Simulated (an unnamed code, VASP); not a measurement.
# Cross-check of SnTeSe between VASP and the unnamed code, part 2 of 2

One calculation is typed for both programs; each brings its own data sets. How far apart do they land? Of the first pair: The structure shown is the start of the unnamed-code relaxation below; VASP solves that cell, so the two are compared at the walk's first step.

VASP 6.6.1 and the unnamed code.

So far. Step 3 (VASP: single point, PBE, start cell, pair 1): The run ends at a pressure of -0.33 GPa, with forces up to 0.036 eV/Å.

## 6. VASP: single point, PBE, relaxed atoms in a fixed cell, pair 2

Level of this step: PBE; plane waves and PAW (Sn_d, Se, Te) (VASP).

The same cell, functional, mesh and smearing now go to VASP, with its own data sets.

File INCAR:

```
SYSTEM = SnTeSe
PREC = Accurate
ENCUT = 400
EDIFF = 1E-06
NELM = 120
ISMEAR = 1
SIGMA = 0.2
LREAL = .FALSE.
ALGO = Normal
GGA = PE
NBANDS = 19
LORBIT = 11
LWAVE = .FALSE.
LCHARG = .FALSE.
ISIF = 2
LDIPOL = .TRUE.
IDIPOL = 3
DIPOL = 0.5 0.5 0.332
LVHAR = .TRUE.
LASPH = .TRUE.
GGA_COMPAT = .FALSE.
NELMDL = -8
KPAR = 2
```

File POSCAR:

```
SnTeSe
1.0
    4.1922428927      0.0000000000      0.0000000000
   -2.0961214463      3.4577036608      0.0000000000
    0.0000000000      0.0000000000     30.0000000000
Sn Se Te
1 1 1
Direct
    0.0020708196      0.0041416392      0.3350707584
    0.3349971362      0.6699942723      0.3862553921
    0.6629320444      0.3258640887      0.2753405160
```

File KPOINTS:

```
Automatic mesh
0
Gamma
12 12 1
0 0 0
```

PAW data sets: Sn_d, Se and Te (PBE family, release 64).

Started as:

```bash
$ mpirun -np 2 vasp_std
```

Numbers of over 12 decimals in the logs are rounded to 6 here.

The program printed:

```text
[... set-up lines as in an earlier step ...]
 entering main loop
       N       E                     dE             d eps       ncg     rms          rms(c)
DAV:   1     0.154961867883E+03    0.15496E+03   -0.91284E+03  1978   0.816E+02
DAV:   2     0.561983190455E+01   -0.14934E+03   -0.14711E+03  2192   0.203E+02
DAV:   3    -0.106669709016E+02   -0.16287E+02   -0.16200E+02  2081   0.769E+01
DAV:   4    -0.111714768065E+02   -0.50451E+00   -0.50393E+00  2351   0.166E+01
[...]
DAV:  23    -0.109726971100E+02   -0.20390E-05   -0.25846E-08  1728   0.685E-04    0.428E-04
DAV:  24    -0.109726992280E+02   -0.21180E-05   -0.34881E-08  1689   0.615E-04    0.179E-04
DAV:  25    -0.109726999454E+02   -0.71741E-06   -0.80670E-09  1637   0.338E-04
   1 F= -.10972700E+02 E0= -.10972939E+02  d E =0.718268E-03
```

OUTCAR, selected parts (step 6):

```text
  Total       -1.6162476     -0.7781503      0.0081333     -0.0000000      0.0018713      0.0000000
  in kB       -5.9547429     -2.8669401      0.0299657     -0.0000000      0.0068945      0.0000000
  external PRESSURE =      -2.9305725 kB  Pullay stress =       0.0000000 kB

 POSITION                                       TOTAL-FORCE (eV/Angst)
 -----------------------------------------------------------------------------------
      0.00000      0.01432     10.05212        -0.000000     -0.000271     -0.004447
      0.00000      2.31664     11.58766         0.000000      0.000650      0.012646
      2.09612      1.12674      8.26022        -0.000000     -0.000379     -0.008199
 -----------------------------------------------------------------------------------
    total drift:                                0.000001      0.000486     -0.001793

  FREE ENERGIE OF THE ION-ELECTRON SYSTEM (eV)
  ---------------------------------------------------
  free  energy   TOTEN  =       -10.9726999454 eV

  energy  without entropy=      -10.9734182131  energy(sigma->0) =      -10.97293937

[... 2 parts as in an earlier step ...]

[... 1 further part left out ...]
[key lines of the parts left out:]
E-fermi :  -3.3150
```

The run ends at a pressure of -0.29 GPa, with forces up to 0.013 eV/Å.

## 7. Comparison

What differs besides the data sets and the points named for the pairs above, as far as they apply: the data sets hold 46 valence electrons in the unnamed code (on its PAW soft_1 files) and 26 in VASP. Total energies have different zeros and are not compared.

The largest component of a force difference here is 13 meV/Å. Where the cell holds vacuum, a pressure given here is an average over it and none of the material.

## 8. The unnamed code: relaxation, PBE

The two programs are compared at the cell with which this relaxation starts, whose forces are those of its first step.

The structure compared here is the start of the unnamed-code relaxation; VASP solves that cell, so the two are compared at the walk's first step.

File input.yaml:

```yaml
crystal:
  lattice:
    - [3.9926122787, 0.0, 0.0]
    - [-1.9963061393, 3.6305888438, 0.0]
    - [0.0, 0.0, 30.0]
  atoms:
    - { symbol: Sn, position: [-0.0026635949, -0.0053271898, 0.3350912354] }
    - { symbol: Se, position: [0.3330367169, 0.6660734339, 0.3864741197] }
    - { symbol: Te, position: [0.6696268779, 0.3392537558, 0.2751013114] }
  periodic: [true, true, false]
kpoints:
  mp_grid: { grid: [12, 12, 1] }
hamiltonian:
  xc: pbe
  pseudopotentials: { kind: paw, paw: { folder: soft_1 } }
scf:
  occupations: { method: methfessel_paxton, width: 0.2 }
output:
  forces: true
  stress: true
  eigenvalues: true
relax:
  adjacent_minimum: "off"
  f_tol: 0.001
  max_steps: 60
```

Started as:

```bash
$ dft run input.yaml --threads 8 --pin off --max-ram 16384MiB --backend cpu --events-out ev --progress --plain --runs-dir out
```

The program printed:

```text
[...]
Crystal: 3 atoms, lattice volume = 434.866 Å³
Basis set: ecut = 420 eV, 8459 PW (Γ), exchange–correlation on 54×60×432 points (8 copies of the dense FFT grid, shifted against one another)
Bands: 28, of which v1, the nominal top of the filled ones, is band 23 counted from 1 (22 counted from 0)
Symmetry: 2 space group operations
[...]
F+E_penalty+E_count = -18473.91774335 eV   max|allowed force component| = 1.719e-4 eV/Å
  cell:  # Å, volume = 434.8660 Å³
    - [3.9926122787, -2.749285899811961e-11, 0.0]
    - [-1.996306139325, 3.630589, 0.0]
    - [0.0, 0.0, 30.0]
  atoms:
    - { symbol: Sn, position: [-0.00334173, -0.00668347, 0.335074] }
    - { symbol: Se, position: [0.333559, 0.667117, 0.386287] }
    - { symbol: Te, position: [0.669783, 0.339566, 0.275306] }
[key lines of the parts left out:]
SCF converged after 5 iterations
Free energy (F): -18473.917743 eV
Fermi energy:    -5.419441 eV
P = ½ c Tr σ = -1.3191 N/m
```

Run time: 24 s. Hardware: 8 threads of AMD EPYC 7B13 (Zen 3), shared host; peak memory 1.3 GiB.

## 9. VASP: single point, PBE, start cell, pair 3

The same cell, functional, mesh and smearing now go to VASP, with its own data sets.

INCAR is that of step 6.

File POSCAR:

```
SnTeSe
1.0
    3.9926122787      0.0000000000      0.0000000000
   -1.9963061393      3.6305888438      0.0000000000
    0.0000000000      0.0000000000     30.0000000000
Sn Se Te
1 1 1
Direct
    0.9973363825      0.9946727650      0.3350912333
    0.3330367475      0.6660734950      0.3864741333
    0.6696268916      0.3392537831      0.2751013000
```

KPOINTS is that of step 6.

Started as:

```bash
$ mpirun -np 2 vasp_std
```

The program printed:

```text
[... set-up lines as in an earlier step ...]
 entering main loop
       N       E                     dE             d eps       ncg     rms          rms(c)
DAV:   1     0.155085362045E+03    0.15509E+03   -0.90709E+03  1978   0.813E+02
DAV:   2     0.526886747667E+01   -0.14982E+03   -0.14722E+03  2264   0.203E+02
DAV:   3    -0.106693080075E+02   -0.15938E+02   -0.15847E+02  2052   0.757E+01
DAV:   4    -0.111684273967E+02   -0.49912E+00   -0.49827E+00  2304   0.165E+01
[...]
DAV:  23    -0.109723133696E+02   -0.20541E-05   -0.27848E-08  1768   0.719E-04    0.460E-04
DAV:  24    -0.109723154830E+02   -0.21134E-05   -0.32231E-08  1734   0.621E-04    0.175E-04
DAV:  25    -0.109723163462E+02   -0.86320E-06   -0.12884E-08  1707   0.373E-04
   1 F= -.10972316E+02 E0= -.10972899E+02  d E =0.174760E-02
```

OUTCAR, selected parts (step 9):

```text
  Total       -0.8072829     -1.7153283     -0.1314561     -0.0000000     -0.0006332     -0.0000000
  in kB       -2.9742734     -6.3197862     -0.4843237     -0.0000000     -0.0023329     -0.0000000
  external PRESSURE =      -3.2594611 kB  Pullay stress =       0.0000000 kB

 POSITION                                       TOTAL-FORCE (eV/Angst)
 -----------------------------------------------------------------------------------
      1.99631      3.61125     10.05274        -0.000000     -0.023513     -0.000373
      0.00000      2.41824     11.59422         0.000000      0.012542     -0.031479
      1.99631      1.23169      8.25304         0.000000      0.010971      0.031852
 -----------------------------------------------------------------------------------
    total drift:                                0.000000     -0.000729     -0.001426

  FREE ENERGIE OF THE ION-ELECTRON SYSTEM (eV)
  ---------------------------------------------------
  free  energy   TOTEN  =       -10.9723163462 eV

  energy  without entropy=      -10.9740639415  energy(sigma->0) =      -10.97289888

[... 1 part as in an earlier step ...]

[... 2 further parts left out ...]
[key lines of the parts left out:]
E-fermi :  -3.2964
```

The run ends at a pressure of -0.33 GPa, with forces up to 0.034 eV/Å.

## 10. Differences

What differs besides the data sets and the points named for the pairs above, as far as they apply: the data sets hold 46 valence electrons in the unnamed code (on its PAW soft_1 files) and 26 in VASP. Total energies have different zeros and are not compared.

The largest component of a force difference here is 12 meV/Å. Where the cell holds vacuum, a pressure given here is an average over it and none of the material.

## 11. Results

* r.m.s. force difference (single point, PBE, start cell, pair 1): 5.1 meV/Å
* r.m.s. force difference (single point, PBE, relaxed atoms in a fixed cell, pair 2): 5.2 meV/Å
* r.m.s. force difference (single point, PBE, start cell, pair 3): 5.0 meV/Å

What this shows: The r.m.s. force difference is 5.2 meV/Å (single point, PBE, relaxed atoms in a fixed cell, pair 2), within the 12 meV/Å picked in this series as the mark of a large difference. The data sets hold unlike numbers of valence electrons (46 in the unnamed code and 26 in VASP), so part of the differences may come from the potentials. 7 further pairs of this series are not shown here. Such differences can come from data sets, numerical settings and the points named under the comparisons, not from the functional's error against experiment.

[Lines on the potential files, build, host, timing and source positions are cut from VASP's logs without a mark.]

[Logs are printed without paths, hosts, clocks, repeated set-up lines and the standing remarks that a program may print on its own settings, such as how far it seeks lower states.]

[Hosts, paths, dates, database ids (printed as entryN), source tags and the programs' standing remarks are cut or masked in the printed files.]

[VASP runs that did not converge can be left out without a line of their own.]
